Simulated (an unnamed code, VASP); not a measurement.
**Cross-check of PbF2 between VASP and the unnamed code**

Wanted: the spread between two codes on one cell, functional and k mesh. Of the first pair: The structure shown is the end of the unnamed-code relaxation below.

Program: the unnamed code. Level of theory: plane waves, with VASP 6.6.1 beside it; PBEsol. Results are calculated unless marked as measured.

**1. Starting point**

The cell holds 3 atoms: 1 Pb and 2 F. Its edges and angles: a = 3.922 Å, b = 3.922 Å, c = 27.600 Å, α = 90.0°, β = 90.0°, γ = 120.0°. Vacuum lies along c.

**2. The unnamed code: relaxation, PBEsol**

The unnamed code runs on its default PAW (the set named soft_2) files.

This run makes the geometry at which the two programs are then compared.

input.yaml

```yaml
crystal:
  lattice:
    - [3.9215858502, 0.0, 0.0]
    - [-1.9607929251, 3.3961929694, 0.0]
    - [0.0, 0.0, 27.6]
  atoms:
    - { symbol: Pb, position: [0.0, 0.0, 0.3623188406] }
    - { symbol: F, position: [0.3333333333, 0.6666666667, 0.3980896543] }
    - { symbol: F, position: [0.6666666667, 0.3333333333, 0.3265480269] }
  periodic: [true, true, false]
kpoints:
  mp_grid: { grid: [9, 9, 1] }
hamiltonian:
  xc: pbesol
scf:
  occupations: { method: gaussian, width: 0.02 }
output:
  forces: true
  stress: true
  eigenvalues: true
relax:
  adjacent_minimum: "off"
  f_tol: 0.005
  max_steps: 80
  cell: { stress_2d_tol: 0.02 }
```

Started as:

```
$ dft run input.yaml --threads 8 --pin off --max-ram 14336MiB --backend cpu --events-out ev --progress --plain --runs-dir out
```

Numbers of over 12 decimals in the logs are rounded to 6 here.

Log:

```text
Engine: dft, x86_64-unknown-linux-gnu
Pseudopotentials: kind: paw
Pseudopotential: Pb, paw, valence charge 14, recommended cutoff 420 eV (normal), Pb.paw
Pseudopotential: F, paw, valence charge 7, recommended cutoff 420 eV (normal), F.paw
Functional definition: PBEsol
  exchange = pbesol_x
  correlation = pbesol_c
Crystal: 3 atoms, lattice volume = 367.590 Å³
Basis set: ecut = 420 eV, 7257 PW (Γ), exchange–correlation on 54×54×384 points (8 copies of the dense FFT grid, shifted against one another)
Bands: 18, of which v1, the nominal top of the filled ones, is band 14 counted from 1 (13 counted from 0)
Symmetry: 12 space group operations
Space group: P-3m1 (ITA 164), of the structure as read, at distance tolerance 7.2e-5 Å
k-points: 12 of 81
Non-local potential: Pb, projectors of the file, l = 0: 2, l = 1: 2, l = 2: 2, l = 3: 2
Non-local potential: F, projectors of the file, l = 0: 2, l = 1: 2, l = 2: 1
PAW form: soft (Blöchl's): semilocal exchange-correlation on the pseudo side does not see the compensation charge
PAW frozen core: Pb, regenerated for the run's functional, and the local potential with it (the file was generated under x = pbe(κ = 0.804, μ = 0.219515), c = pbe(β = 0.066725))
PAW frozen core: F, regenerated for the run's functional, and the local potential with it (the file was generated under x = pbe(κ = 0.804, μ = 0.219515), c = pbe(β = 0.066725))
PAW one-centre angular grid: Pb, 590 points (default); XC on 64 Gauss nodes
PAW one-centre angular grid: F, 110 points (default); XC on 64 Gauss nodes
Initial density: superposition of atomic densities (neutral atoms: chi_scale 0, normalization atom), corrected by the library's trained network
Initial wavefunctions: pseudopotential atomic-orbital guess
Functional: x = pbesol(κ = 0.804, μ = 0.123457), c = pbesol(β = 0.046)
SCF iter   1: F=—  HF=-13356.755374 eV  |F-HF|=—  |Δ(HF+E_count)|=         —  Δρ=4.12e-3  dr2=3.94e-2  ethr=1.77e-3  ⟨swp⟩=10.6  Hψ=1581  notcnv=0
preconditioner: auto → none  [insulator: Δε(μ)=3.243 eV  Ē_g=16.115 eV  σ=0.020 eV  W_gap=1.00  n_scr=14 (ndim 8)  ℏωp=10.2 eV  f_vac=0.826  D(μ)=0.00/eV (n_scr^D=0)  ε∞_Penn≈1.4]
SCF iter   2: F=—  HF=-13356.751715 eV  |F-HF|=—  |Δ(HF+E_count)|=   3.66e-3  Δρ=2.66e-3  dr2=1.83e-2  ethr=1.41e-4  ⟨swp⟩=3.2  Hψ=617  notcnv=0
SCF iter   3: F=—  HF=-13356.746763 eV  |F-HF|=—  |Δ(HF+E_count)|=   4.95e-3  Δρ=3.04e-4  dr2=2.29e-4  ethr=6.54e-5  ⟨swp⟩=2.6  Hψ=371  notcnv=0
SCF iter   4: F=—  HF=-13356.747043 eV  |F-HF|=—  |Δ(HF+E_count)|=   2.80e-4  Δρ=7.71e-5  dr2=1.95e-5  ethr=8.18e-7  ⟨swp⟩=3.2  Hψ=544  notcnv=0
SCF iter   5: F=—  HF=-13356.747136 eV  |F-HF|=—  |Δ(HF+E_count)|=   9.27e-5  Δρ=4.18e-5  dr2=5.58e-6  ethr=6.98e-8  ⟨swp⟩=3.0  Hψ=503  notcnv=0
SCF iter   6: F=—  HF=-13356.747135 eV  |F-HF|=—  |Δ(HF+E_count)|=   9.57e-7  Δρ=7.13e-6  dr2=1.40e-7  ethr=1.99e-8  ⟨swp⟩=2.2  Hψ=414  notcnv=0
iter 7 did not close the SCF: its close was put off until two iterations running show no level that it waits for move by more than its bar (scf_convergence_deferred on its scf_iter line)
SCF iter   7: F=-13356.747135 eV  HF=-13356.747135 eV  |F-HF|=9.35e-10  |Δ(HF+E_count)|=   1.67e-7  Δρ=1.22e-6  dr2=3.23e-9  ethr=3.57e-10  ⟨swp⟩=14.1  Hψ=1371  notcnv=0
iter 8 did not close the SCF: its close was put off until two iterations running show no level that it waits for move by more than its bar (scf_convergence_deferred on its scf_iter line)
SCF iter   8: F=-13356.747135 eV  HF=-13356.747135 eV  |F-HF|=1.47e-10  |Δ(HF+E_count)|=  4.86e-10  Δρ=3.29e-7  dr2=2.84e-10  ethr=1.16e-11  ⟨swp⟩=3.2  Hψ=785  notcnv=0
SCF iter   9: F=-13356.747135 eV  HF=-13356.747135 eV  |F-HF|=3.46e-11  |Δ(HF+E_count)|=  3.27e-11  Δρ=4.11e-8  dr2=4.95e-12  ethr=1.01e-12  ⟨swp⟩=1.7  Hψ=638  notcnv=0
SCF 1 converged in 9 iterations: F = -13356.747135 eV  dr2 = 4.95e-12
  greatest PAW one-centre occupation: 0.984 electrons in one spin orbital (limit 2), on the Pb atom at site 0 (counted from 0), in its partial waves of l = 2
relax step   1: F+E_penalty+E_count = -13356.74713492 eV  Δ(F+E_penalty+E_count) = +0.000e0 eV  max|allowed force component| = 3.629e-4 eV/Å  Δτ_max = 0.0000 Å  P = +0.006 N/m  Ω = 367.590 Å³  fix = [c, alpha, beta]  reactions: c +0.000 N/m  (9 SCF iters, dr2 threshold 1.00e-7 eV, accepted)
Initial density: handed on by an earlier stage of this run
Initial wavefunctions: pseudopotential atomic-orbital guess (no wavefunctions were taken with the density)
iter 1 solved again at ethr=2.15e-8 eV; its pass at ethr=3.10e-3 eV (dr2=6.02e-6 eV) is discarded
SCF iter   1: F=—  HF=-13356.747043 eV  |F-HF|=—  |Δ(HF+E_count)|=         —  Δρ=4.18e-7  dr2=2.99e-10  ethr=2.15e-8  ⟨swp⟩=6.2  Hψ=2696  notcnv=0
eigensolver tolerance schedule: the retry pair's looser diagonalisation over-reported the residual by 20149.97 of it (diagonalisation noise at 0.16 of the residual, at the tolerance the schedule requests for it); recorded, not acted on — ethr = c·dr2/N_el stays at c = 1.0e-1
preconditioner: auto → none  [insulator: Δε(μ)=3.357 eV  Ē_g=16.186 eV  σ=0.020 eV  W_gap=1.00  n_scr=14 (ndim 8)  ℏωp=10.2 eV  f_vac=0.828  D(μ)=0.00/eV (n_scr^D=0)  ε∞_Penn≈1.4]
SCF iter   2: F=—  HF=-13356.747135 eV  |F-HF|=—  |Δ(HF+E_count)|=   9.20e-5  Δρ=4.30e-7  dr2=4.80e-10  ethr=1.07e-12  ⟨swp⟩=5.9  Hψ=871  notcnv=0
SCF iter   3: F=—  HF=-13356.747135 eV  |F-HF|=—  |Δ(HF+E_count)|=  9.46e-11  Δρ=1.78e-7  dr2=5.40e-11  ethr=1.07e-12  ⟨swp⟩=2.0  Hψ=287  notcnv=0
SCF iter   4: F=—  HF=-13356.747135 eV  |F-HF|=—  |Δ(HF+E_count)|=  3.64e-12  Δρ=1.28e-7  dr2=2.85e-11  ethr=1.00e-12  ⟨swp⟩=1.0  Hψ=216  notcnv=0
SCF iter   5: F=-13356.747135 eV  HF=-13356.747135 eV  |F-HF|=4.18e-11  |Δ(HF+E_count)|=  1.46e-11  Δρ=1.56e-8  dr2=2.54e-13  ethr=1.00e-12  ⟨swp⟩=10.1  Hψ=1594  notcnv=0
SCF 2 converged in 5 iterations: F = -13356.747135 eV  dr2 = 2.54e-13
relax step   2: F+E_penalty+E_count = -13356.74713492 eV  Δ(F+E_penalty+E_count) = +3.092e-11 eV  max|allowed force component| = 3.645e-4 eV/Å  Δτ_max = 0.0000 Å  P = +0.006 N/m  Ω = 367.590 Å³  fix = [c, alpha, beta]  reactions: c +0.000 N/m  stress off target by 5.60e-3 N/m on what of the cell is left free  SCF on the basis re-selected at this cell (its energy is not comparable with the rows above)  (5 SCF iters)
basis re-selected at this cell: Δ(F+E_penalty+E_count) = +3.092e-11 eV, ΔP = -0.000 N/m vs the last step (what re-selecting the basis moved, of the pressure what is left beyond the Pulay correction that the steps carried, after the strain that the cell walked since its last selection, with what the two solves' SCF thresholds leave and, on support functions, any second-order correction that the steps lacked; it is no  [...]
SCF converged after 5 iterations
Free energy (F): -13356.747135 eV
Harris-Foulkes:  -13356.747135 eV  (|F-HF|=4.18e-11)
Internal energy: -13356.747135 eV  (E = F + TS)
E sigma→0 (E₀):  -13356.747135 eV
Fermi energy:    -5.182627 eV
--- Per-component energies (eV) ---
  E_band       = -463.299135
  E_kinetic    = 697.062072
  E_local      = -33888.906975  (includes V_loc(G=0)·N_el)
  E_nonlocal   = 499.944826
  E_hartree    = 16511.722586
  E_xc         = -376.675572
  E_vxc        = -335.597249  (∫ρ·V_xc dr)
  E_paw        = -10638.398147  (= ΣΔE_a)
  E_vpaw       = -459.251022  (= ΣTr[D̂ρ^β])
  E_aug_tail   = 0.004039  (compensation charges beyond the density's cutoff)
  E_ewald      = 13838.353033
  E_core_change = 0.147002  (= ΣΔE_core)
  E_smearing   = -0.000000  (= −TS)
  E_closure    = 0.000000  (closes the sum)
  Σ components = -13356.747135   (vs F -13356.747135, Δ=0.00e0)
--- Forces (eV/Å), atoms counted from 1 ---
  atom   1  Pb    -0.00000000     0.00000000     0.00000000
  atom   2  F      0.00000000     0.00000000     0.00036450
  atom   3  F      0.00000000    -0.00000000    -0.00036450
  max |Σ_I F_I| component: 1.85e-17 eV/Å
--- 2D stress c σ (N/m, compression-positive) ---
        0.005602       0.000000       0.000000
        0.000000       0.005602       0.000000
        0.000000       0.000000       0.000000
  P = ½ c Tr σ = 0.0056 N/m
--- Band table (eV; the first three rows and the last of 12) ---
  k-point 0: bands = [... 10 lower, -9.2758, -9.2758, -8.9514, -8.3962, -3.5043, -0.3195 (-0.3234°), 0.0192, 0.5166]
  k-point 1: bands = [... 10 lower, -9.2539, -9.1783, -8.8963, -8.2244, -3.3192, -0.3654 (-0.3661°), 0.1782, 0.2958]
  k-point 2: bands = [... 10 lower, -9.2066, -9.0727, -8.8458, -7.8053, -2.8632, -0.9436 (-0.9436°), 0.4919, 0.6494]
  k-point 11: bands = [... 10 lower, -9.6679, -8.8014, -8.8014, -6.8610, -1.3846, -0.7310, -0.7310, 3.1467]
  ° read free of the cell's end (the report's vacuum.weakly_bound_levels)
--- Relaxed structure (1 steps of the walk, 1 accepted, 1 SCFs on fresh bases) ---
  F+E_penalty+E_count = -13356.74713492 eV   max|allowed force component| = 3.645e-4 eV/Å   (the final SCF, on the basis selected at the relaxed cell)
  cell:  # Å, volume = 367.5896 Å³
    - [3.921586, 0.0, 0.0]
    - [-1.960793, 3.396193, 0.0]
    - [0.0, 0.0, 27.6]
  atoms:
    - { symbol: Pb, position: [0.0, 0.0, 0.362319] }
    - { symbol: F, position: [0.333333, 0.666667, 0.398090] }
    - { symbol: F, position: [0.666667, 0.333333, 0.3265480269] }
```

The job ended after 1.9 s (8 threads of Intel Xeon Platinum 8488C (Sapphire Rapids), shared host; peak memory 0.85 GiB).

**3. VASP: single point, PBEsol, relaxed cell, pair 1**

The same cell, functional, mesh and smearing now go to VASP, with its own data sets.

Lines of VASP's logs that name or quote its potential files are left out.

INCAR

```
SYSTEM = PbF2
PREC = Accurate
ENCUT = 520
EDIFF = 1E-06
NELM = 120
ISMEAR = 0
SIGMA = 0.02
LREAL = .FALSE.
ALGO = Normal
GGA = PS
NBANDS = 20
LORBIT = 11
LWAVE = .FALSE.
LCHARG = .FALSE.
ISIF = 2
LDIPOL = .TRUE.
IDIPOL = 3
DIPOL = 0.5 0.5 0.362
LVHAR = .TRUE.
LASPH = .TRUE.
GGA_COMPAT = .FALSE.
EFERMI = MIDGAP
NELMDL = -8
KPAR = 2
```

POSCAR

```
PbF2
1.0
    3.9215858502      0.0000000000      0.0000000000
   -1.9607929251      3.3961929694      0.0000000000
    0.0000000000      0.0000000000     27.6000000000
Pb F
1 2
Direct
    0.0000000000      0.0000000000      0.3623188406
    0.3333333333      0.6666666667      0.3980896543
    0.6666666667      0.3333333333      0.3265480269
```

KPOINTS

```
Automatic mesh
0
Gamma
9 9 1
0 0 0
```

The projector-augmented-wave data sets are Pb_d and F (PBE family, release 64).

Started as:

```
$ mpirun -np 2 vasp_std
```

Log:

```text
[banner, memory and clock lines left out]
running    2 mpi-ranks, on    1 nodes
 distrk:  each k-point on    1 cores,    2 groups
 distr:  one band on    1 cores,    1 groups

 POSCAR found type information on POSCAR PbF
 POSCAR found :  2 types and       3 ions
|                                                                             |
|               ----> ADVICE to this user running VASP <----                  |
|                                                                             |
|     You enforced a specific xc type in the INCAR file but a different       |
|     [... a line on the potential file left out ...]
|     I HOPE YOU KNOW WHAT YOU ARE DOING!                                     |
|                                                                             |

 LDA part: xc-table for (Slater+PW92), standard interpolation
 POSCAR, INCAR and KPOINTS ok, starting setup
 FFT: planning ... GRIDC
 FFT: planning ... GRID_SOFT
 FFT: planning ... GRID
 WAVECAR not read
 entering main loop
       N       E                     dE             d eps       ncg     rms          rms(c)
DAV:   1     0.292934265059E+03    0.29293E+03   -0.10954E+04   560   0.103E+03
DAV:   2     0.342620888570E+02   -0.25867E+03   -0.25049E+03   656   0.286E+02
DAV:   3    -0.145763207285E+02   -0.48838E+02   -0.47831E+02   592   0.141E+02
DAV:   4    -0.163289419127E+02   -0.17526E+01   -0.17500E+01   640   0.383E+01
DAV:   5    -0.163639784250E+02   -0.35037E-01   -0.35026E-01   576   0.436E+00
DAV:   6    -0.163654589128E+02   -0.14805E-02   -0.14805E-02   660   0.101E+00
DAV:   7    -0.163654805941E+02   -0.21681E-04   -0.21681E-04   568   0.798E-02
DAV:   8    -0.163654820116E+02   -0.14175E-05   -0.14175E-05   540   0.178E-02    0.754E+00
DAV:   9    -0.145041368122E+02    0.18613E+01   -0.96881E+00   708   0.243E+01    0.288E+00
DAV:  10    -0.144746874517E+02    0.29449E-01   -0.42024E-01   496   0.393E+00    0.178E+00
DAV:  11    -0.144461727610E+02    0.28515E-01   -0.15135E-01   540   0.422E+00    0.492E-01
DAV:  12    -0.144433800211E+02    0.27927E-02   -0.23927E-02   624   0.120E+00    0.122E-01
DAV:  13    -0.144446710123E+02   -0.12910E-02   -0.21481E-03   528   0.298E-01    0.432E-02
DAV:  14    -0.144446878310E+02   -0.16819E-04   -0.19297E-04   572   0.104E-01    0.201E-02
DAV:  15    -0.144449835941E+02   -0.29576E-03   -0.11916E-04   576   0.826E-02    0.898E-03
DAV:  16    -0.144450323329E+02   -0.48739E-04   -0.31007E-05   572   0.269E-02    0.924E-03
DAV:  17    -0.144451889504E+02   -0.15662E-03   -0.55662E-05   552   0.501E-02    0.440E-03
DAV:  18    -0.144452493589E+02   -0.60409E-04   -0.33935E-06   492   0.189E-02    0.235E-03
DAV:  19    -0.144453021929E+02   -0.52834E-04   -0.18828E-06   460   0.860E-03    0.114E-03
DAV:  20    -0.144453624341E+02   -0.60241E-04   -0.34349E-06   456   0.767E-03    0.903E-04
DAV:  21    -0.144453678252E+02   -0.53911E-05   -0.10590E-07   532   0.242E-03    0.510E-04
DAV:  22    -0.144453759845E+02   -0.81593E-05   -0.19290E-07   480   0.236E-03    0.191E-04
DAV:  23    -0.144453796411E+02   -0.36566E-05   -0.61981E-08   516   0.120E-03    0.312E-04
DAV:  24    -0.144453803695E+02   -0.72839E-06   -0.15821E-08   444   0.969E-04
   1 F= -.14445380E+02 E0= -.14445380E+02  d E =0.000000E+00
```

Hardware: 2 MPI ranks of Intel Xeon Platinum 8375C at 2.90GHz (Ice Lake), shared host.

OUTCAR, selected parts (step 3):

```text
ion  position               nearest neighbor table
   1  0.000  0.000  0.362-   3 2.47   2 2.47   3 2.47   2 2.47   3 2.47   2 2.47
   2  0.333  0.667  0.398-   1 2.47   1 2.47   1 2.47
   3  0.667  0.333  0.327-   1 2.47   1 2.47   1 2.47

  LATTYP: Found a hexagonal cell.
 ALAT       =     3.9215858502
 C/A-ratio  =     7.0379690906

 Subroutine GETGRP returns: Found 12 space group operations
 (whereof  6 operations were pure point group operations)

The static configuration has the point symmetry C_3v.
 The point group associated with its full space group is D_3d.

 Found     12 irreducible k-points:

   k-points           NKPTS =     12   k-points in BZ     NKDIM =     12   number of bands    NBANDS=     20

   dimension x,y,z NGX =    30 NGY =   30 NGZ =  210
   dimension x,y,z NGXF=    60 NGYF=   60 NGZF=  420

   ENCUT  =  520.0 eV  38.22 Ry    6.18 a.u.   7.29  7.29 51.32*2*pi/ulx,y,z

   NELECT =      28.0000    total number of electrons

 k-points in reciprocal lattice and weights: Automatic mesh
   0.00000000  0.00000000  0.00000000       0.012
   0.11111111  0.00000000  0.00000000       0.074
   0.22222222 -0.00000000  0.00000000       0.074
   0.33333333 -0.00000000  0.00000000       0.074
   0.44444444 -0.00000000  0.00000000       0.074
   0.11111111  0.11111111  0.00000000       0.074
   0.22222222  0.11111111  0.00000000       0.148
   0.33333333  0.11111111  0.00000000       0.148
   0.44444444  0.11111111  0.00000000       0.074
   0.22222222  0.22222222  0.00000000       0.074
   0.33333333  0.22222222  0.00000000       0.148
   0.33333333  0.33333333  0.00000000       0.025

 dipolmoment           0.000000      0.000000      0.000002 electrons x Angstroem

 average (electrostatic) potential at core
       1-100.6676       2 -82.7778       3 -82.7778

 E-fermi :  -3.9169

 k-point     1 :       0.0000    0.0000    0.0000
  band No.  band energies     occupation
    ...
     10      -8.2045      2.00000
     11      -8.0021      2.00000
     12      -8.0021      2.00000
     13      -7.6757      2.00000
     14      -7.1273      2.00000
     15      -2.2391      0.00000
     16       0.9577      0.00000
     17       1.2936      0.00000
     18       1.3541      0.00000
     19       1.8770      0.00000
    ...

 k-point     2 :       0.1111    0.0000    0.0000
  band No.  band energies     occupation
    ...
     10      -8.3625      2.00000
     11      -7.9796      2.00000
     12      -7.9041      2.00000
     13      -7.6201      2.00000
     14      -6.9563      2.00000
     15      -2.0541      0.00000
     16       0.9086      0.00000
     17       1.4411      0.00000
     18       1.4529      0.00000
     19       1.6830      0.00000
    ...

 k-point     3 :       0.2222   -0.0000    0.0000
  band No.  band energies     occupation
    ...
     10      -8.6175      2.00000
     11      -7.9311      2.00000
     12      -7.7982      2.00000
     13      -7.5691      2.00000
     14      -6.5383      2.00000
     15      -1.5988      0.00000
     16       0.3189      0.00000
     17       1.7513      0.00000
     18       1.9249      0.00000
     19       2.0367      0.00000
    ...

  Total       -0.0499839     -0.0499839     -0.0931612      0.0000000      0.0000000     -0.0000000
  in kB       -0.2178598     -0.2178598     -0.4060528      0.0000000      0.0000000     -0.0000000
  external PRESSURE =      -0.2805908 kB  Pullay stress =       0.0000000 kB

  energy-cutoff  :      520.00
  volume of cell :      367.59
      direct lattice vectors                 reciprocal lattice vectors
     3.921585850  0.000000000  0.000000000     0.254998880  0.147223672  0.000000000
    -1.960792925  3.396192969  0.000000000     0.000000000  0.294447344  0.000000000
     0.000000000  0.000000000 27.600000000     0.000000000  0.000000000  0.036231884

 POSITION                                       TOTAL-FORCE (eV/Angst)
 -----------------------------------------------------------------------------------
      0.00000      0.00000     10.00000         0.000000     -0.000000      0.000000
     -0.00000      2.26413     10.98727        -0.000000      0.000000      0.007551
      1.96079      1.13206      9.01273         0.000000     -0.000000     -0.007551
 -----------------------------------------------------------------------------------
    total drift:                                0.000000      0.000000      0.000142

  FREE ENERGIE OF THE ION-ELECTRON SYSTEM (eV)
  ---------------------------------------------------
  free  energy   TOTEN  =       -14.4453803695 eV

  energy  without entropy=      -14.4453803695  energy(sigma->0) =      -14.44538037

 vacuum level on the upper side and lower side of the slab         1.274         1.274

 total charge
# of ion       s       p       d       tot
------------------------------------------
    1        1.532   0.319   9.872  11.722
    2        1.740   4.307   0.000   6.047
    3        1.740   4.307   0.000   6.047
--------------------------------------------------
tot          5.012   8.932   9.872  23.816

[... 3 further parts left out ...]
```

The run ends at a pressure of -0.03 GPa, with forces up to 0.0076 eV/Å.

**4. Side by side**

Known differences besides the potentials themselves: the unnamed code cuts the interaction across the vacuum, VASP repeats the sheet with a dipole correction (LDIPOL); the cutoff is 420 eV in the unnamed code and 520 eV in VASP; the unnamed code makes its cores anew for this functional, VASP keeps those of its PBE data sets. Total energies have different zeros and are not compared.

Compared:

```
              quantity  unnamed  VASP  difference
gap on the k mesh (eV)   3.357  3.356      +0.001
```

The largest component of a force difference here is 7 meV/Å. A gap on the mesh is an upper bound, since the band edges may lie between its points; neither run holds spin-orbit coupling, which can move the band edges of a compound of Pb. Where the cell holds vacuum, a pressure given here is an average over it and none of the material.

(Part 1 of 2 ends here.)

[Lines on the potential files, build, host, timing and source positions are cut from VASP's logs without a mark.]

[Logs are printed without paths, hosts, clocks, repeated set-up lines and the standing remarks that a program may print on its own settings, such as how far it seeks lower states.]

[Hosts, paths, dates, database ids (printed as entryN), source tags and the programs' standing remarks are cut or masked in the printed files.]

[VASP runs that did not converge can be left out without a line of their own.]
